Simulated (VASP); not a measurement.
# Cr2IrSe4 (C2/m) in VASP: further runs

One crystal, Cr2IrSe4, is run at these levels: PBE; tasks: single point.

All numbers are computed with VASP 6.6.1; they aren't measurements. Logs are shortened: lines on timing, memory, paths and dates and some standing lists are left out, and cuts for length are marked.

### Step 1. Starting point

Symmetry: C2/m, No. 12, monoclinic system. Conventional cell: a = 13.225 Å, b = 3.610 Å, c = 6.270 Å, α = 90.00°, β = 117.25°, γ = 90.00°. Ir (site symmetry 2/m) is surrounded by 6 Se at 2.48 to 2.54 Å. Cr (site symmetry m) is surrounded by 6 Se at 2.53 to 2.58 Å. Se (site symmetry m) has 2 Ir at 2.54 Å and 3 Cr at 2.57 to 2.58 Å as nearest neighbours. Se (site symmetry m) has 1 Ir at 2.48 Å and 3 Cr at 2.53 to 2.55 Å as nearest neighbours.

The cell was built by a generator and needn't be a form met in nature.

### Step 2. Single point, PBE

INCAR

```
  PREC = Accurate
  ENCUT = 520
  EDIFF = 1E-7
  ISMEAR = 0
  SIGMA = 0.1671
  LREAL = F
  LASPH = T
  NELM = 80
  ALGO = Normal
  ISIF = 2
  LWAVE = F
  LCHARG = T
  GGA = PE
  LELF = T
  LVHAR = T
  NBANDS = 38
```

KPOINTS

```
Automatic mesh
0
Gamma
  5 3 5
```

POSCAR

```
Cr2IrSe4
1.0
    0.0000000000      3.6101460000      0.0000000000
    6.2702530000      0.0000000000      0.0000000000
   -3.0273810000      1.8050730000     -5.8786890000
Ir Cr Se
1 2 4
Direct
    0.5000000000      0.5000000000      0.0000000000
    0.2420000000      0.7673000000      0.5160000000
    0.7580000000      0.2327000000      0.4840000000
    0.8700000000      0.4780000000      0.2600000000
    0.1300000000      0.5220000000      0.7400000000
    0.3810000000      0.9420000000      0.2380000000
    0.6190000000      0.0580000000      0.7620000000
```

Potentials or basis: VASP PAW PBE potentials, release 64 (Ir, Cr_pv, Se).

Command:

```sh
cat potpaw_PBE.64/Ir/POTCAR potpaw_PBE.64/Cr_pv/POTCAR potpaw_PBE.64/Se/POTCAR > POTCAR
mpirun -np 1 vasp_std > vasp.out
```

OUTCAR:

```text
PREC = Accurate
   ENCUT = 520
   EDIFF = 1E-7
   ISMEAR = 0
   LREAL = F
   LASPH = T
   NELM = 80
   ISIF = 2
   GGA = PE

 ion  position               nearest neighbor table
   1  0.500  0.500  0.000-   6 2.48   7 2.48   4 2.54   5 2.54   5 2.54   4 2.54   3 3.04   2 3.04

   2  0.242  0.767  0.516-   6 2.53   7 2.55   7 2.55   4 2.57   4 2.57   5 2.58   1 3.04
   3  0.758  0.233  0.484-   7 2.53   6 2.55   6 2.55   5 2.57   5 2.57   4 2.58   1 3.04
   4  0.870  0.478  0.260-   1 2.54   1 2.54   2 2.57   2 2.57   3 2.58
   5  0.130  0.522  0.740-   1 2.54   1 2.54   3 2.57   3 2.57   2 2.58
   6  0.381  0.942  0.238-   1 2.48   2 2.53   3 2.55   3 2.55
   7  0.619  0.058  0.762-   1 2.48   3 2.53   2 2.55   2 2.55

  LATTYP: Found a base centered monoclinic cell.
 ALAT       =    13.2248281770
 B/A-ratio  =     0.2729824503
 C/A-ratio  =     0.4741273698
 COS(beta)  =    -0.4578329426

  Lattice vectors:

 A1 = (  -3.0273810000,  -1.8050730000,  -5.8786890000)
 A2 = (  -3.0273810000,   1.8050730000,  -5.8786890000)
 A3 = (   6.2702530000,   0.0000000000,   0.0000000000)

Analysis of symmetry for initial positions (statically):
=====================================================================
 Subroutine PRICEL returns:
 Original cell was already a primitive cell.

 Routine SETGRP: Setting up the symmetry group for a
 base centered monoclinic supercell.

 Subroutine GETGRP returns: Found  4 space group operations
 (whereof  4 operations were pure point group operations)
 out of a pool of  4 trial point group operations.

The static configuration has the point symmetry C_2h.

Analysis of symmetry for dynamics (positions and initial velocities):
=====================================================================
 Subroutine PRICEL returns:
 Original cell was already a primitive cell.

 Routine SETGRP: Setting up the symmetry group for a
 base centered monoclinic supercell.

 Subroutine GETGRP returns: Found  4 space group operations
 (whereof  4 operations were pure point group operations)
 out of a pool of  4 trial point group operations.

The dynamic configuration has the point symmetry C_2h.

 Subroutine INISYM returns: Found  4 space group operations
 (whereof  4 operations are pure point group operations),
 and found     1 'primitive' translations

----------------------------------------------------------------------------------------

                                     Primitive cell

  volume of cell :     133.0731

  direct lattice vectors                    reciprocal lattice vectors
     0.000000000  3.610146000  0.000000000     0.000000000  0.276997108  0.085052977
     6.270253000  0.000000000  0.000000000     0.159483198  0.000000000 -0.082129945
    -3.027381000  1.805073000 -5.878689000     0.000000000  0.000000000 -0.170105954

  length of vectors
     3.610146000  6.270253000  6.854364202     0.289760947  0.179388456  0.170105954

  position of ions in fractional coordinates (direct lattice)
     0.500000000  0.500000000  0.000000000
     0.242000000  0.767300000  0.516000000
     0.758000000  0.232700000  0.484000000
     0.870000000  0.478000000  0.260000000
     0.130000000  0.522000000  0.740000000
     0.381000000  0.942000000  0.238000000
     0.619000000  0.058000000  0.762000000

  ion indices of the primitive-cell ions
   primitive index   ion index
                 1           1
                 2           2
                 3           3
                 4           4
                 5           5
                 6           6
                 7           7

----------------------------------------------------------------------------------------

 KPOINTS: Automatic mesh

Automatic generation of k-mesh.
 Grid dimensions read from file:
 generate k-points for:    5    3    5

 Generating k-lattice:

  Cartesian coordinates                     Fractional coordinates (reciprocal lattice)
     0.000000000  0.055399422  0.017010595     0.200000000  0.000000000  0.000000000
     0.053161066  0.000000000 -0.027376648     0.000000000  0.333333333 -0.000000000
     0.000000000  0.000000000 -0.034021191     0.000000000  0.000000000  0.200000000

  Length of vectors
     0.057952189  0.059796152  0.034021191

  Shift w.r.t. Gamma in fractional coordinates (k-lattice)
     0.000000000  0.000000000  0.000000000

 Subroutine IBZKPT returns following result:
 ===========================================

 Found     24 irreducible k-points:

 Following reciprocal coordinates:
            Coordinates               Weight
  0.000000  0.000000  0.000000      1.000000
  0.200000  0.000000  0.000000      4.000000
  0.400000  0.000000 -0.000000      4.000000
  0.000000  0.333333  0.000000      2.000000
  0.200000  0.333333  0.000000      4.000000
  0.400000  0.333333  0.000000      4.000000
[... 16 lines left out ...]
 -0.200000  0.333333  0.400000      4.000000
  0.000000 -0.333333  0.400000      2.000000
   k-points           NKPTS =     24   k-points in BZ     NKDIM =     24   number of bands    NBANDS=     38
   number of dos      NEDOS =    301   number of ions     NIONS =      7
   total plane-waves  NPLWV =  72576
   dimension x,y,z NGX =    28 NGY =   48 NGZ =   54
   dimension x,y,z NGXF=    56 NGYF=   96 NGZF=  108
   ions per type =               1   2   4
   NGX,Y,Z   is equivalent  to a cutoff of  12.89, 12.73, 13.10 a.u.
   NGXF,Y,Z  is equivalent  to a cutoff of  25.79, 25.45, 26.19 a.u.
 SYSTEM =  unknown system
   PREC   = accura    normal or accurate (medium, high low for compatibility)
   ISTART =      0    job   : 0-new  1-cont  2-samecut
   ICHARG =      2    charge: 1-file 2-atom 10-const
   ISPIN  =      1    spin polarized calculation?
   LNONCOLLINEAR =      F non collinear calculations
   LSORBIT =      F    spin-orbit coupling
   LASPH  =      T    aspherical Exc in radial PAW
   ENCUT  =  520.0 eV  38.22 Ry    6.18 a.u.   6.71 11.66 12.74*2*pi/ulx,y,z
   NELM   =     80;   NELMIN=  2; NELMDL= -5     # of ELM steps
   EDIFF  = 0.1E-06   stopping-criterion for ELM
   LREAL  =      F    real-space projection
   EDIFFG = 0.1E-05   stopping-criterion for IOM
   NSW    =      0    number of steps for IOM
   IBRION =     -1    ionic relax: 0-MD 1-quasi-New 2-CG
   NFREE  =      0    steps in history (QN), initial steepest desc. (CG)
   ISIF   =      2    stress and relaxation
   ISYM   =      2    0-nonsym 1-usesym 2-fastsym
   POTIM  = 0.5000    time-step for ionic-motion
   TEBEG  =    0.0;   TEEND  =   0.0 temperature during run
   PSTRESS=    0.0 pullay stress
   NELECT =      57.0000    total number of electrons
   NUPDOWN=      -1.0000    fix difference up-down
   EMIN   =  10.00;   EMAX   =-10.00  energy-range for DOS
   EFERMI =   0.00;   METHOD = LEGACY
   ISMEAR =     0;   SIGMA  =   0.17  broadening in eV -4-tet -1-fermi 0-gaus
   EFERMI_NEDOS =   21; number of points for ismear=-14 and -15
   IALGO  =     38    algorithm
   IMIX   =      4    mixing-type and parameters
     AMIX     =   0.40;   BMIX     =  1.00
     AMIX_MAG =   1.60;   BMIX_MAG =  1.00
  volume/ion in A,a.u.               =      19.01       128.29
  Fermi-wavevector in a.u.,A,eV,Ry     =   1.234060  2.332036 20.720375  1.522905
  Thomas-Fermi vector in A             =   2.368765
   LORBIT       =      0    0 simple, 1 ext, 2 COOP (PROOUT), +10 PAW based schemes
   GGA     = PE    functional components
   LHFCALC =     F    Hartree Fock is set to
   AEXX    =    0.0000 exact exchange contribution
   IVDW    =     0    specifies the selected vdW correction
   LEPSILON=     F    determine dielectric tensor
   LRPA    =     F    only Hartree local field effects (RPA)
 non-spin polarized calculation
 Gauss-broadening in eV      SIGMA  =   0.17
  energy-cutoff  :      520.00
  volume of cell :      133.07
 maximum number of plane-waves:      3610
   NGX = 13   NGY = 23   NGZ = 25

 number of electron      56.9999987 magnetization

 Free energy of the ion-electron system (eV)
  ---------------------------------------------------
  ext. energy  EPLUGINS =         0.00000000
  ---------------------------------------------------
  free energy    TOTEN  =       -42.21099449 eV

  energy without entropy =      -42.00848638  energy(sigma->0) =      -42.10974044

 E-fermi :   6.1909     XC(G=0): -10.7920

 val. band max:        6.1809909240   @ k =  -0.2000   0.3333   0.0000
 cond. band min:       6.1931936461   @ k =   0.0000   0.3333   0.0000
 fundamental gap:      0.0122027221
 Fermi energy:         6.1908783432

 k-point     1 :       0.0000    0.0000    0.0000
  band No.  band energies     occupation
      1     -37.1151      2.00000
      2     -37.1119      2.00000
      3     -37.0654      2.00000
      4     -37.0605      2.00000
      5     -37.0274      2.00000
      6     -37.0078      2.00000
[... 30 lines left out ...]
     37       9.0550      0.00000
     38       9.6379      0.00000

 k-point     2 :       0.2000    0.0000    0.0000
  band No.  band energies     occupation
      1     -37.1142      2.00000
      2     -37.1116      2.00000
      3     -37.0696      2.00000
      4     -37.0657      2.00000
      5     -37.0250      2.00000
      6     -37.0092      2.00000
[... 30 lines left out ...]
     37       9.0693      0.00000
     38      10.9193      0.00000

 k-point     3 :       0.4000    0.0000   -0.0000
  band No.  band energies     occupation
      1     -37.1124      2.00000
      2     -37.1114      2.00000
      3     -37.0759      2.00000
      4     -37.0744      2.00000
      5     -37.0194      2.00000
      6     -37.0133      2.00000
[... 30 lines left out ...]
     37       8.9034      0.00000
     38      10.6990      0.00000

 k-point     4 :       0.0000    0.3333    0.0000
  band No.  band energies     occupation
      1     -37.1145      2.00000
      2     -37.1125      2.00000
      3     -37.0644      2.00000
      4     -37.0615      2.00000
      5     -37.0231      2.00000
      6     -37.0121      2.00000
[... 30 lines left out ...]
     37       8.7997      0.00000
     38      10.1738      0.00000
[... 703 lines left out ...]
      4     -37.0615      2.00000
      5     -37.0231      2.00000
      6     -37.0121      2.00000
[... 30 lines left out ...]
     37       9.0181      0.00000
     38      11.3345      0.00000

 k-point    23 :      -0.2000    0.3333    0.4000
  band No.  band energies     occupation
      1     -37.1137      2.00000
      2     -37.1121      2.00000
      3     -37.0690      2.00000
      4     -37.0666      2.00000
      5     -37.0213      2.00000
      6     -37.0125      2.00000
[... 30 lines left out ...]
     37       8.6997      0.00000
     38      10.8904      0.00000

 k-point    24 :       0.0000   -0.3333    0.4000
  band No.  band energies     occupation
      1     -37.1144      2.00000
      2     -37.1125      2.00000
      3     -37.0644      2.00000
      4     -37.0615      2.00000
      5     -37.0231      2.00000
      6     -37.0121      2.00000
[... 30 lines left out ...]
     37       9.0063      0.00000
     38      10.6763      0.00000

------------------------ aborting loop because EDIFF is reached ----------------------------------------

  FORCE on cell =-STRESS in cart. coord.  units (eV):
  Direction    XX          YY          ZZ          XY          YZ          ZX
  --------------------------------------------------------------------------------------
  -------------------------------------------------------------------------------------
  Total       -3.9647685     -2.8831169     -5.5171206      0.0000000      0.0000000     -0.9469987
  in kB      -47.7351296    -34.7122304    -66.4251801      0.0000000      0.0000000    -11.4017012
  external PRESSURE =     -49.6241800 kB  Pullay stress =       0.0000000 kB

 VOLUME and BASIS-vectors are now :
 -----------------------------------------------------------------------------
  energy-cutoff  :      520.00
  volume of cell :      133.07
      direct lattice vectors                 reciprocal lattice vectors
     0.000000000  3.610146000  0.000000000     0.000000000  0.276997108  0.085052977
     6.270253000  0.000000000  0.000000000     0.159483198  0.000000000 -0.082129945
    -3.027381000  1.805073000 -5.878689000     0.000000000  0.000000000 -0.170105954

 POSITION                                       TOTAL-FORCE (eV/Angst)
 -----------------------------------------------------------------------------------
      3.13513      1.80507      0.00000        -0.000000      0.000000      0.000000
      3.24904      1.80507     -3.03340         1.254400     -0.000000     -0.036628
     -0.00616      3.61015     -2.84529        -1.254400      0.000000      0.036628
      2.21006      3.61015     -1.52846        -0.813821      0.000000     -0.684021
      1.03281      1.80507     -4.35023         0.813821     -0.000000      0.684021
      5.18606      1.80507     -1.39913         0.895900      0.000000     -0.784229
     -1.94319      3.61015     -4.47956        -0.895900      0.000000      0.784229
 -----------------------------------------------------------------------------------
    total drift:                               -0.000000      0.000000     -0.000000

  FREE ENERGIE OF THE ION-ELECTRON SYSTEM (eV)
  ---------------------------------------------------
  free  energy   TOTEN  =       -42.2109944913 eV

  energy  without entropy=      -42.0084863819  energy(sigma->0) =      -42.10974044
```

It took 2 min on 1 thread of Intel Xeon 6975P-C (Granite Rapids), shared host; peak memory 0.31 GiB.

Results:

| Item | Value |
| --- | --- |
| Free energy | -42.2110 eV |
| Pressure | -5.0 GPa |
| Largest force | 1.255 eV/Å |
| Band gap on the k mesh | none (metal or under the smearing width) |

Forces in eV/Å, atoms in the order of the input:
```
Ir   0.000  0.000  0.000
Cr   1.254  0.000 -0.037
Cr  -1.254  0.000  0.037
Se  -0.814  0.000 -0.684
Se   0.814  0.000  0.684
Se   0.896  0.000 -0.784
Se  -0.896  0.000  0.784
```

Stress tensor (GPa, compression positive):
```
-4.77  0.00 -1.14
 0.00 -3.47  0.00
-1.14  0.00 -6.64
```

Levels at points of the mesh, in eV from the Fermi level:
```
           k point  band 25  band 26  band 27  band 28  band 29  band 30  band 31  band 32
(0.00, 0.00, 0.00)    -0.90    -0.82    -0.66    -0.59     0.01     0.04     0.30     0.31
```

Caveat: the k mesh is coarse (spacing up to 0.38 Å⁻¹), so the values aren't converged; the run has no spin polarisation; forces of over 1 eV/Å show positions far from the minimum, so gaps and moduli don't describe the material at rest. With open d or f shells a metallic result of PBE can be an artefact of self-interaction; +U or a hybrid may open a gap.

[end of part 1 of 2]
